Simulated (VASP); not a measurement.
These are LDA (Ceperley-Alder, Perdew-Zunger), VASP's LDA PAW potentials (set 64) (plane waves; VASP 6.6.1) values and carry that method's errors.

VASP input:

POSCAR:
```
Tc
1
    2.7393600000     0.0000000000     0.0000000000
   -1.3696800000     2.3723550000     0.0000000000
    0.0000000000     0.0000000000     8.7696800000
Tc
4
Direct
 -0.0206300000   0.0023450000  -0.0042680000
  0.0131590000   0.0046510000   0.5101760000
  0.3574920000   0.6661570000   0.2485800000
  0.6499790000   0.3268470000   0.7455110000
```

**INCAR**
```
LCHARG  =  .FALSE.
LWAVE  =  .FALSE.
PREC  =  Accurate
SYSTEM  =  Tc
NELM  =  100   # most electronic steps
LREAL  =  .FALSE.
ISMEAR  =  -1
ENCUT  =  300
ISIF  =  2   # forces and stress, cell fixed
SIGMA  =  0.1   # width (eV)
LASPH  =  .TRUE.   # aspherical one-centre terms
LMAXMIX  =  4
ALGO  =  Normal
EDIFF  =  1E-6   # SCF stop (eV)
```

**KPOINTS**
```
Automatic mesh
0
Gamma
7 7 2
0 0 0
```

POTCAR, in this order: Tc_pv (LDA.64 set). Program: vasp_std.

At this cut-off the stress carries a Pulay error, which pulls relaxed volumes low.

**Question.** Predict the energy per atom (σ→0), pressure, largest force, band gap (on the k-mesh).

**Answer.** 
```json
{
  "energy per atom (σ→0)": "-11.695 eV/atom",
  "band gap (on the k-mesh)": "none (metal, semimetal or under 0.01 eV)",
  "pressure": "-10.24 GPa",
  "largest_force": "1.204 eV/Å"
}
```

### OSZICAR
```
...
DAV:  11    -0.468467967653E+02    0.99287E-03   -0.83515E-02  4108   0.262E+00    0.719E-01
DAV:  12    -0.468401822053E+02    0.66146E-02   -0.24873E-02  4106   0.138E+00    0.329E-01
DAV:  13    -0.468389533549E+02    0.12289E-02   -0.62609E-03  4041   0.720E-01    0.607E-02
DAV:  14    -0.468389492485E+02    0.41064E-05   -0.33389E-04  3578   0.128E-01    0.143E-02
DAV:  15    -0.468389514035E+02   -0.21550E-05   -0.61784E-05  4061   0.580E-02    0.164E-02
DAV:  16    -0.468389478163E+02    0.35872E-05   -0.18932E-05  3880   0.437E-02    0.241E-03
DAV:  17    -0.468389478350E+02   -0.18656E-07   -0.76450E-07  2033   0.585E-03
   1 F= -.46838948E+02 E0= -.46781643E+02  d E =-.114611E+00
```

The structure comes from a computed database's Tc entry; how it stands against other phases isn't given here. The cell was not relaxed at this level, atoms are displaced from their ideal sites. The k-mesh is coarse (spacing up to 0.38 per Å, 2π included), so the numbers may not be converged in it. The run is one of a series of settings (GGA removed, POTCAR Tc_pv (LDA.64 set) against the base run), some of them coarse on purpose.
